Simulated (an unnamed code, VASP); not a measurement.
# AlCl3 (AlCl3 bilayer, AB): VASP beside the unnamed code, part 2 of 2

One calculation is typed for both programs; each brings its own data sets. How far apart do they land? Of the first pair: The structure shown is the start of the unnamed-code relaxation below; VASP solves that cell, so the two are compared at the walk's first step.

VASP 6.6.1 and the unnamed code.

So far: The starting structure; the unnamed code: relaxation, PBE with D4.

## 3. VASP: single point, PBE with D4, start cell, pair 1

Level of this step: PBE with D4; plane waves and PAW (Cl, Al) (VASP).

The same cell, functional, mesh and smearing now go to VASP, with its own data sets.

Lines of VASP's logs that name or quote its potential files are left out.

File INCAR:

```
SYSTEM = AlCl3
PREC = Accurate
ENCUT = 400
EDIFF = 1E-06
NELM = 120
ISMEAR = -1
SIGMA = 0.05
LREAL = .FALSE.
ALGO = Normal
GGA = PE
IVDW = 13
NBANDS = 64
LORBIT = 11
LWAVE = .FALSE.
LCHARG = .FALSE.
ISIF = 2
LDIPOL = .TRUE.
IDIPOL = 3
DIPOL = 0.5 0.5 0.5
LVHAR = .TRUE.
LASPH = .TRUE.
GGA_COMPAT = .FALSE.
EFERMI = MIDGAP
NELMDL = -8
KPAR = 4
```

File POSCAR:

```
AlCl3
1.0
    5.5632500000      0.0000000000      0.0000000000
   -2.7816250000      4.8179160000      0.0000000000
    0.0000000000      0.0000000000     47.3736840000
Cl Al
12 4
Direct
    0.6399999751      0.0000000000      0.4137318094
    1.0000000000      0.6399999751      0.4137318094
    0.3600000249      0.3600000249      0.4137318094
    0.3600000249      0.0000000000      0.4672814130
    1.0000000000      0.3600000249      0.4672814130
    0.6399999751      0.6399999751      0.4672814130
    0.3066666417      0.3333333334      0.5327185870
    0.6666666666      0.9733333085      0.5327185870
    0.0266666915      0.6933333583      0.5327185870
    0.0266666915      0.3333333334      0.5862681906
    0.6666666666      0.6933333583      0.5862681906
    0.3066666417      0.9733333085      0.5862681906
    0.3333333333      0.6666666667      0.4405066112
    0.6666666666      0.3333333334      0.4405066112
    1.0000000000      0.0000000000      0.5594933888
    0.3333333333      0.6666666667      0.5594933888
```

File KPOINTS:

```
Automatic mesh
0
Gamma
6 6 1
0 0 0
```

PAW data sets: Cl and Al (PBE family, release 64).

The run is started by

```console
> mpirun -np 4 vasp_std
```

Numbers of over 12 decimals in the logs are rounded to 6 here.

The log of the run:

```text
[banner, memory and clock lines left out]
running    4 mpi-ranks, on    1 nodes
 distrk:  each k-point on    1 cores,    4 groups
 distr:  one band on    1 cores,    1 groups

 POSCAR found type information on POSCAR ClAl
 POSCAR found :  2 types and      16 ions
 LDA part: xc-table for (Slater+PW92), standard interpolation
 POSCAR, INCAR and KPOINTS ok, starting setup
 FFT: planning ... GRIDC
 FFT: planning ... GRID_SOFT
 FFT: planning ... GRID
 WAVECAR not read
 entering main loop
       N       E                     dE             d eps       ncg     rms          rms(c)
DAV:   1     0.931930557005E+03    0.93193E+03   -0.28240E+04  1080   0.890E+02
DAV:   2     0.135858522938E+03   -0.79607E+03   -0.75515E+03  1584   0.209E+02
DAV:   3    -0.528836631145E+02   -0.18874E+03   -0.18808E+03  1248   0.113E+02
DAV:   4    -0.592592899279E+02   -0.63756E+01   -0.63521E+01  1264   0.263E+01
DAV:   5    -0.594485935154E+02   -0.18930E+00   -0.18923E+00  1480   0.436E+00
DAV:   6    -0.594517310034E+02   -0.31375E-02   -0.31363E-02  1296   0.593E-01
DAV:   7    -0.594518643465E+02   -0.13334E-03   -0.13333E-03  1488   0.112E-01
DAV:   8    -0.594518708555E+02   -0.65090E-05   -0.65079E-05  1152   0.205E-02    0.215E+01
DAV:   9    -0.580184674870E+02    0.14334E+01   -0.26569E+00  1224   0.501E+00    0.123E+01
DAV:  10    -0.578704133596E+02    0.14805E+00   -0.22066E+00  1256   0.451E+00    0.397E+00
DAV:  11    -0.578609719151E+02    0.94414E-02   -0.16292E-01  1232   0.145E+00    0.102E+00
DAV:  12    -0.578546971207E+02    0.62748E-02   -0.24836E-02  1216   0.510E-01    0.748E-01
DAV:  13    -0.578539457189E+02    0.75140E-03   -0.60082E-03  1224   0.265E-01    0.385E-01
DAV:  14    -0.578540701450E+02   -0.12443E-03   -0.50648E-04  1168   0.773E-02    0.123E-01
[...]
DAV:  22    -0.578554064079E+02   -0.16282E-04   -0.35115E-07   864   0.191E-03    0.324E-03
DAV:  23    -0.578554694319E+02   -0.63024E-04   -0.15867E-06   928   0.323E-03    0.203E-03
DAV:  24    -0.578554874059E+02   -0.17974E-04   -0.20449E-07   824   0.200E-03    0.119E-03
DAV:  25    -0.578555010458E+02   -0.13640E-04   -0.53671E-07   800   0.298E-03    0.146E-03
DAV:  26    -0.578555047233E+02   -0.36775E-05   -0.11663E-07   808   0.137E-03    0.144E-03
DAV:  27    -0.578555099990E+02   -0.52758E-05   -0.11791E-07   776   0.116E-03    0.593E-04
DAV:  28    -0.578555125834E+02   -0.25844E-05   -0.73462E-08   784   0.871E-04    0.510E-04
DAV:  29    -0.578555135072E+02   -0.92375E-06   -0.15544E-08   840   0.454E-04
   1 F= -.61540746E+02 E0= -.61540746E+02  d E =0.000000E+00
```

OUTCAR, selected parts (step 3):

```text
ion  position               nearest neighbor table
   1  0.640  0.000  0.414-  13 2.19  14 2.19
   2  0.000  0.640  0.414-  13 2.19  14 2.19
   3  0.360  0.360  0.414-  14 2.19  13 2.19
   4  0.360  0.000  0.467-  13 2.19  14 2.19
   5  0.000  0.360  0.467-  14 2.19  13 2.19
   6  0.640  0.640  0.467-  13 2.19  14 2.19
   7  0.307  0.333  0.533-  16 2.19  15 2.19
   8  0.667  0.973  0.533-  15 2.19  16 2.19
   9  0.027  0.693  0.533-  16 2.19  15 2.19
  10  0.027  0.333  0.586-  16 2.19  15 2.19
  11  0.667  0.693  0.586-  16 2.19  15 2.19
  12  0.307  0.973  0.586-  15 2.19  16 2.19
  13  0.333  0.667  0.441-   2 2.19   6 2.19   5 2.19   3 2.19   4 2.19   1 2.19  14 3.21  14 3.21
                            14 3.21
  14  0.667  0.333  0.441-   3 2.19   5 2.19   6 2.19   2 2.19   4 2.19   1 2.19  13 3.21  13 3.21
                            13 3.21
  15  0.000  0.000  0.559-  12 2.19   8 2.19   9 2.19  11 2.19   7 2.19  10 2.19  16 3.21  16 3.21
                            16 3.21
  16  0.333  0.667  0.559-  11 2.19   9 2.19   8 2.19  12 2.19   7 2.19  10 2.19  15 3.21  15 3.21
                            15 3.21

  LATTYP: Found a hexagonal cell.
 ALAT       =     5.5632500000
 C/A-ratio  =     8.5154691952

 Subroutine GETGRP returns: Found  6 space group operations
 (whereof  3 operations were pure point group operations)

The static configuration has the point symmetry C_3 .
 The point group associated with its full space group is S_6 .

 Found      8 irreducible k-points:

   k-points           NKPTS =      8   k-points in BZ     NKDIM =      8   number of bands    NBANDS=     64

   dimension x,y,z NGX =    36 NGY =   36 NGZ =  320
   dimension x,y,z NGXF=    72 NGYF=   72 NGZF=  640

   ENCUT  =  400.0 eV  29.40 Ry    5.42 a.u.   9.07  9.07 77.25*2*pi/ulx,y,z

   NELECT =      96.0000    total number of electrons

 k-points in reciprocal lattice and weights: Automatic mesh
   0.00000000  0.00000000  0.00000000       0.028
   0.16666667  0.00000000  0.00000000       0.167
   0.33333333  0.00000000  0.00000000       0.167
   0.50000000  0.00000000  0.00000000       0.083
   0.16666667  0.16666667  0.00000000       0.167
   0.33333333  0.16666667  0.00000000       0.167
  -0.33333333  0.50000000  0.00000000       0.167
   0.33333333  0.33333333  0.00000000       0.056

 dipolmoment           0.000000      0.000000      0.000000 electrons x Angstroem

 average (electrostatic) potential at core
       1 -99.0061       2 -99.0061       3 -99.0061       4 -99.0125       5 -99.0125
       6 -99.0125       7 -99.0125       8 -99.0125       9 -99.0125      10 -99.0061
      11 -99.0061      12 -99.0061      13 -83.7289      14 -83.7246      15 -83.7246
      16 -83.7289

 E-fermi :  -2.1085

 k-point     1 :       0.0000    0.0000    0.0000
  band No.  band energies     occupation
    ...
     44      -5.3588      2.00000
     45      -5.1337      2.00000
     46      -5.1337      2.00000
     47      -5.1084      2.00000
     48      -5.1084      2.00000
     49       0.8914      0.00000
     50       1.2188      0.00000
     51       1.6219      0.00000
     52       1.8116      0.00000
     53       2.3712      0.00000
    ...

 k-point     2 :       0.1667    0.0000    0.0000
  band No.  band energies     occupation
    ...
     44      -5.4542      2.00000
     45      -5.3271      2.00000
     46      -5.3130      2.00000
     47      -5.1824      2.00000
     48      -5.1439      2.00000
     49       1.0708      0.00000
     50       1.3367      0.00000
     51       1.8734      0.00000
     52       1.9974      0.00000
     53       2.5453      0.00000
    ...

 k-point     3 :       0.3333    0.0000    0.0000
  band No.  band energies     occupation
    ...
     44      -5.5410      2.00000
     45      -5.5221      2.00000
     46      -5.4272      2.00000
     47      -5.3198      2.00000
     48      -5.2779      2.00000
     49       1.2944      0.00000
     50       1.3847      0.00000
     51       2.2158      0.00000
     52       2.2951      0.00000
     53       2.4579      0.00000
    ...

  DFT-D4 for vdW energy calculation

  Edisp (eV):   -3.68523

  Total      32.55215    32.55216    26.33385     0.00000     0.00000     0.00000
  in kB      41.07384    41.07385    33.22768     0.00000     0.00000     0.00000
  external pressure =       38.46 kB  Pullay stress =        0.00 kB

  energy-cutoff  :      400.00
  volume of cell :     1269.77
      direct lattice vectors                 reciprocal lattice vectors
     5.563250000  0.000000000  0.000000000     0.179751045  0.103779310  0.000000000
    -2.781625000  4.817916000  0.000000000     0.000000000  0.207558621  0.000000000
     0.000000000  0.000000000 47.373684000     0.000000000  0.000000000  0.021108766

 POSITION                                       TOTAL-FORCE (eV/Angst)
 -----------------------------------------------------------------------------------
      3.56048      0.00000     19.60000         1.183581     -0.001322     -1.716048
     -1.78024      3.08347     19.60000        -0.590645      1.025672     -1.716048
      1.00139      1.73445     19.60000        -0.592936     -1.024350     -1.716048
      2.00277      0.00000     22.13684        -1.184150      0.018156      1.641774
     -1.00139      1.73445     22.13684         0.576351     -1.034583      1.641774
      1.78024      3.08347     22.13684         0.607799      1.016426      1.641774
      0.77885      1.60597     25.23684         1.184150     -0.018156     -1.641774
      1.00139      4.68944     25.23684        -0.576351      1.034583     -1.641774
     -1.78024      3.34042     25.23684        -0.607799     -1.016426     -1.641774
     -0.77885      1.60597     27.77368        -1.183581      0.001322      1.716048
      1.78024      3.34042     27.77368         0.590645     -1.025672      1.716048
     -1.00139      4.68944     27.77368         0.592936      1.024350      1.716048
     -0.00000      3.21194     20.86842        -0.000000     -0.000000      0.020062
      2.78162      1.60597     20.86842         0.000000     -0.000000      0.022212
      0.00000      0.00000     26.50526         0.000000     -0.000000     -0.022212
     -0.00000      3.21194     26.50526         0.000000     -0.000000     -0.020062
 -----------------------------------------------------------------------------------
    total drift:                                0.000003     -0.000002      0.000002

  FREE ENERGIE OF THE ION-ELECTRON SYSTEM (eV)
  ---------------------------------------------------
  free  energy   TOTEN  =       -61.5407456690 eV

  energy  without entropy=      -61.5407456690  energy(sigma->0) =      -61.54074567

 vacuum level on the upper side and lower side of the slab         2.409         2.409

 total charge
# of ion       s       p       d       tot
------------------------------------------
    1        1.606   3.636   0.000   5.241
    2        1.606   3.636   0.000   5.241
    3        1.606   3.636   0.000   5.241
    4        1.606   3.637   0.000   5.244
    5        1.606   3.637   0.000   5.244
    6        1.606   3.637   0.000   5.244
    7        1.606   3.637   0.000   5.244
    8        1.606   3.637   0.000   5.244
    9        1.606   3.637   0.000   5.244
   10        1.606   3.636   0.000   5.241
   11        1.606   3.636   0.000   5.241
   12        1.606   3.636   0.000   5.241
   13        0.334   0.415   0.000   0.749
   14        0.334   0.416   0.000   0.749
   15        0.334   0.416   0.000   0.749
   16        0.334   0.415   0.000   0.749
--------------------------------------------------
tot         20.606  45.300   0.000  65.907

[... 3 further parts left out ...]
```

## 4. Side by side

Known differences besides the potentials themselves: the unnamed code cuts the interaction across the vacuum, VASP repeats the sheet with a dipole correction (LDIPOL); the cutoff is 420 eV in the unnamed code and 400 eV in VASP. Total energies have different zeros and are not compared.

Forces on 9 of the 16 atoms, those with the largest forces and the largest differences (eV/Å; atoms numbered as in POSCAR):

| atom | unnamed code x, y, z | VASP x, y, z |
| --- | --- | --- |
| Cl1 | 1.193, -0.001, -1.733 | 1.184, -0.001, -1.716 |
| Cl2 | -0.595, 1.033, -1.733 | -0.591, 1.026, -1.716 |
| Cl3 | -0.597, -1.032, -1.733 | -0.593, -1.024, -1.716 |
| Cl6 | 0.612, 1.024, 1.660 | 0.608, 1.016, 1.642 |
| Cl7 | 1.193, -0.018, -1.660 | 1.184, -0.018, -1.642 |
| Cl9 | -0.612, -1.024, -1.660 | -0.608, -1.016, -1.642 |
| Cl10 | -1.193, 0.001, 1.733 | -1.184, 0.001, 1.716 |
| Cl11 | 0.595, -1.033, 1.733 | 0.591, -1.026, 1.716 |
| Cl12 | 0.597, 1.032, 1.733 | 0.593, 1.024, 1.716 |

The forces differ by 10.0 meV/Å r.m.s., which is 1.0 % of the r.m.s. force of 1.027 eV/Å (both taken over all components). Where the cell holds vacuum, a pressure given here is an average over it and none of the material.

## 5. The unnamed code: relaxation, PBE with D4

This run makes the geometry at which the two programs are then compared.

The structure compared here is the end of the unnamed-code relaxation.

This is the run of step 2 again, met here at its other cell.

## 6. VASP: single point, PBE with D4, relaxed cell, pair 2

The same cell, functional, mesh and smearing now go to VASP, with its own data sets.

INCAR is that of step 3.

File POSCAR:

```
AlCl3
1.0
    5.9415873169      0.0000000000      0.0000000000
   -2.9707936584      5.1455655552      0.0000000000
    0.0000000000      0.0000000000     47.3736840016
Cl Al
12 4
Direct
    0.6425052093      0.9999365640      0.4096362132
    0.0000634360      0.6425686454      0.4096362132
    0.3574313545      0.3574947906      0.4096362132
    0.3571496978      0.0002097658      0.4659232847
    0.9997902342      0.3569399321      0.4659232847
    0.6430600679      0.6428503021      0.4659232847
    0.3095169687      0.3331235675      0.5340767153
    0.6668764324      0.9763934013      0.5340767153
    0.0236065987      0.6904830312      0.5340767153
    0.0241614572      0.3333967694      0.5903637868
    0.6666032306      0.6907646879      0.5903637868
    0.3092353120      0.9758385427      0.5903637868
    0.3333333333      0.6666666667      0.4378213544
    0.6666666666      0.3333333334      0.4377990996
    1.0000000000      0.0000000000      0.5622009004
    0.3333333333      0.6666666667      0.5621786456
```

KPOINTS is that of step 3.

The run is started by

```console
> mpirun -np 4 vasp_std
```

The log of the run:

```text
[... set-up lines as in an earlier step ...]
 entering main loop
       N       E                     dE             d eps       ncg     rms          rms(c)
DAV:   1     0.876881521386E+03    0.87688E+03   -0.27280E+04  1088   0.874E+02
DAV:   2     0.136971021457E+03   -0.73991E+03   -0.70409E+03  1576   0.200E+02
DAV:   3    -0.549454012848E+02   -0.19192E+03   -0.19104E+03  1248   0.110E+02
DAV:   4    -0.623209162700E+02   -0.73755E+01   -0.73501E+01  1224   0.279E+01
[...]
DAV:  21    -0.611219926936E+02   -0.87899E-04   -0.16486E-06   944   0.476E-03    0.160E-03
DAV:  22    -0.611220079832E+02   -0.15290E-04   -0.49832E-07   864   0.224E-03    0.273E-03
DAV:  23    -0.611220088319E+02   -0.84865E-06   -0.72347E-08   888   0.994E-04
   1 F= -.64250302E+02 E0= -.64250302E+02  d E =0.000000E+00
```

OUTCAR, selected parts (step 6):

```text
  Edisp (eV):   -3.12829

  Total      -0.40546    -0.40546    -0.33636     0.00000     0.00000     0.00000
  in kB      -0.44852    -0.44852    -0.37208     0.00000     0.00000     0.00000
  external pressure =       -0.42 kB  Pullay stress =        0.00 kB

 POSITION                                       TOTAL-FORCE (eV/Angst)
 -----------------------------------------------------------------------------------
      0.84690      5.14524     19.40598        -0.005638     -0.000297      0.009351
     -1.90856      3.30638     19.40598         0.003076     -0.004734      0.009351
      1.06167      1.83951     19.40598         0.002562      0.005031      0.009351
      2.12141      0.00108     22.07250         0.005791      0.000133     -0.011307
      4.87995      1.83666     22.07250        -0.003011      0.004948     -0.011307
      1.91102      3.30783     22.07250        -0.002780     -0.005081     -0.011307
      0.84938      1.71411     25.30118        -0.005791     -0.000133      0.011307
      1.06164      5.02410     25.30118         0.003011     -0.004948      0.011307
     -1.91102      3.55293     25.30118         0.002780      0.005081      0.011307
     -0.84690      1.71551     27.96771         0.005638      0.000297     -0.009351
      1.90856      3.55437     27.96771        -0.003076      0.004734     -0.009351
     -1.06167      5.02124     27.96771        -0.002562     -0.005031     -0.009351
     -0.00000      3.43038     20.74121         0.000000      0.000000      0.000268
      2.97079      1.71519     20.74016         0.000000      0.000000     -0.001079
      0.00000      0.00000     26.63353        -0.000000      0.000000      0.001079
     -0.00000      3.43038     26.63247        -0.000000      0.000000     -0.000268
 -----------------------------------------------------------------------------------
    total drift:                                0.000003      0.000000      0.000044

  FREE ENERGIE OF THE ION-ELECTRON SYSTEM (eV)
  ---------------------------------------------------
  free  energy   TOTEN  =       -64.2503020557 eV

  energy  without entropy=      -64.2503020557  energy(sigma->0) =      -64.25030206

[... 1 part as in an earlier step ...]

[... 2 further parts left out ...]
[key lines of the parts left out:]
E-fermi :  -2.9825
```

## 7. Comparison

Both answers:

| quantity | unnamed code | VASP | difference |
| --- | --- | --- | --- |
| gap on the k mesh (eV) | 5.466 | 5.488 | -0.021 |

The largest component of a force difference here is 12 meV/Å. A gap on the mesh is an upper bound, since the band edges may lie between its points. Where the cell holds vacuum, a pressure given here is an average over it and none of the material.

## 8. Outcome

* r.m.s. force difference (single point, PBE with D4, start cell, pair 1): 0.97 % of the r.m.s. force
* difference in gap on the k mesh (single point, PBE with D4, relaxed cell, pair 2): -0.021 eV
* r.m.s. force difference (single point, PBE with D4, relaxed cell, pair 2): 6.3 meV/Å

**Reading.** The r.m.s. force difference is 6.3 meV/Å (single point, PBE with D4, relaxed cell, pair 2), within the 12 meV/Å picked in this series as the mark of a large difference. Such differences can come from data sets, numerical settings and the points named under the comparisons, not from the functional's error against experiment.

[Lines on the potential files, build, host, timing and source positions are cut from VASP's logs without a mark.]

[Logs are printed without paths, hosts, clocks, repeated set-up lines and the standing remarks that a program may print on its own settings, such as how far it seeks lower states.]

[Hosts, paths, dates, database ids (printed as entryN), source tags and the programs' standing remarks are cut or masked in the printed files.]

[VASP runs that did not converge can be left out without a line of their own.]
